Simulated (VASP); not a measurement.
Level of theory: PBE GGA, VASP's PBE PAW potentials (set 64) (plane waves; VASP).

Input for VASP

INCAR:
```
ALGO=Normal
DIPOL=0.5 0.5 0.5
EDIFF=1E-6
ENCUT=400
GGA=PE
IDIPOL=3
ISMEAR=1
LASPH=.TRUE.
LCHARG=.FALSE.
LDIPOL=.TRUE.
LMAXMIX=4
LORBIT=11
LREAL=.FALSE.
LVHAR=.TRUE.
LWAVE=.FALSE.
NELM=100
NELMIN=4
PREC=Normal
SIGMA=0.1
SYSTEM=Rb(100) slab
```

POSCAR:
```
Rb(100) slab
5.6723860
  1.0000000617   0.0000000000   0.0000000000
  0.0000000000   1.0000000617   0.0000000000
  0.0000000000   0.0000000000   5.6548676058
Rb
6
Cart
  0.5000000309   0.0000000000   1.5747224163
  0.0000000000   0.5000000309   2.0780973982
  0.5000000309   0.0000000000   2.5788026695
  0.0000000000   0.5000000309   3.0760649363
  0.5000000309   0.0000000000   3.5767702076
  0.0000000000   0.5000000309   4.0801451895
```

File KPOINTS:
```
Regular mesh
0
Gamma
 5 5 1
```

POTCAR, in this order: Rb_sv (PBE.64 set). Program: vasp_std. Read from the step before: WAVECAR.

The resulting files:

OSZICAR:
```
       N       E                     dE             d eps       ncg     rms          rms(c)
DAV:   1    -0.521709267160E+01   -0.52171E+01   -0.12352E-04   416   0.504E-02    0.919E-03
DAV:   2    -0.521708595111E+01    0.67205E-05   -0.23611E-05   424   0.202E-02    0.450E-03
DAV:   3    -0.521708346117E+01    0.24899E-05   -0.11624E-05   432   0.137E-02    0.130E-03
DAV:   4    -0.521708357889E+01   -0.11772E-06   -0.75437E-07   256   0.389E-03
   1 F= -.52170836E+01 E0= -.52137060E+01  d E =-.101328E-01
```

**OUTCAR**
```
------------------------ aborting loop because EDIFF is reached ----------------------------------------
  FORCE on cell =-STRESS in cart. coord.  units (eV):
  Direction    XX          YY          ZZ          XY          YZ          ZX
  --------------------------------------------------------------------------------------
  Total       -0.6787330     -0.6787330      0.2995726      0.0000000      0.0000000      0.0000000
  in kB       -1.0536339     -1.0536339      0.4650427      0.0000000      0.0000000      0.0000000
  external PRESSURE =      -0.5474084 kB  Pullay stress =       0.0000000 kB
  volume of cell :     1032.10
      direct lattice vectors                 reciprocal lattice vectors
     5.672386350  0.000000000  0.000000000     0.176292646  0.000000000  0.000000000
     0.000000000  5.672386350  0.000000000     0.000000000  0.176292646  0.000000000
     0.000000000  0.000000000 32.076591839     0.000000000  0.000000000  0.031175382
 POSITION                                       TOTAL-FORCE (eV/Angst)
 -----------------------------------------------------------------------------------
      2.83619      0.00000      8.93243        -0.000000      0.000000     -0.028017
      0.00000      2.83619     11.78777        -0.000000     -0.000000      0.004644
      2.83619      0.00000     14.62796         0.000000      0.000000      0.012256
      0.00000      2.83619     17.44863        -0.000000     -0.000000     -0.012256
      2.83619      0.00000     20.28882         0.000000      0.000000     -0.004644
      0.00000      2.83619     23.14416         0.000000     -0.000000      0.028017
 -----------------------------------------------------------------------------------
    total drift:                                0.000000      0.000000     -0.000000
  FREE ENERGIE OF THE ION-ELECTRON SYSTEM (eV)
  ---------------------------------------------------
  free  energy   TOTEN  =        -5.2170835789 eV

  energy  without entropy=       -5.2069508277  energy(sigma->0) =       -5.21370600

 total charge

# of ion       s       p       d       tot
------------------------------------------
    1        1.965   5.322   0.003   7.290
    2        1.962   5.327   0.005   7.294
    3        1.964   5.324   0.005   7.294
    4        1.964   5.324   0.005   7.294
    5        1.962   5.327   0.005   7.294
    6        1.965   5.322   0.003   7.290
--------------------------------------------------
tot         11.783  31.947   0.027  43.757
```
(Selected blocks of OUTCAR.)

### OUTCAR
```
 val. band max:       -0.9959482378   @ k =   0.4000   0.0000   0.0000

 cond. band min:      -0.9611575610   @ k =   0.2000   0.2000   0.0000


 Fermi energy:        -0.9667054223

 k-point     1 :       0.0000    0.0000    0.0000
  band No.  band energies     occupation
      1     -30.1535      2.00000
      2     -30.1535      2.00000
      3     -29.9367      2.00000
      4     -29.9367      2.00000
      5     -29.8749      2.00000
      6     -29.8711      2.00000
      7     -14.2514      2.00000
      8     -14.2513      2.00000
      9     -14.2171      2.00000
     10     -14.2171      2.00000
     11     -14.2171      2.00000
     12     -14.2171      2.00000
     13     -14.0258      2.00000
     14     -14.0244      2.00000
     15     -14.0213      2.00000
     16     -14.0213      2.00000
     17     -14.0189      2.00000
     18     -14.0189      2.00000
     19     -13.9768      2.00000
     20     -13.9637      2.00000
     21     -13.9637      2.00000
     22     -13.9412      2.00000
     23     -13.9315      2.00000
     24     -13.9315      2.00000
     25      -2.8503      2.00000
     26      -2.5273      2.00000
     27      -1.9859      2.00000
     28      -1.3430      2.00000
     29      -0.6847     -0.00049
     30      -0.0948     -0.00000
     31       0.3479     -0.00000
     32       0.4799     -0.00000

 k-point     2 :       0.2000    0.0000    0.0000
  band No.  band energies     occupation
      1     -30.1534      2.00000
      2     -30.1534      2.00000
      3     -29.9366      2.00000
      4     -29.9366      2.00000
      5     -29.8745      2.00000
      6     -29.8714      2.00000
      7     -14.2513      2.00000
      8     -14.2513      2.00000
      9     -14.2223      2.00000
     10     -14.2223      2.00000
     11     -14.2162      2.00000
     12     -14.2162      2.00000
     13     -14.0285      2.00000
     14     -14.0277      2.00000
     15     -14.0253      2.00000
     16     -14.0231      2.00000
...
```

The cell is a thin slab with vacuum, built from Rb (bcc): (100) face.
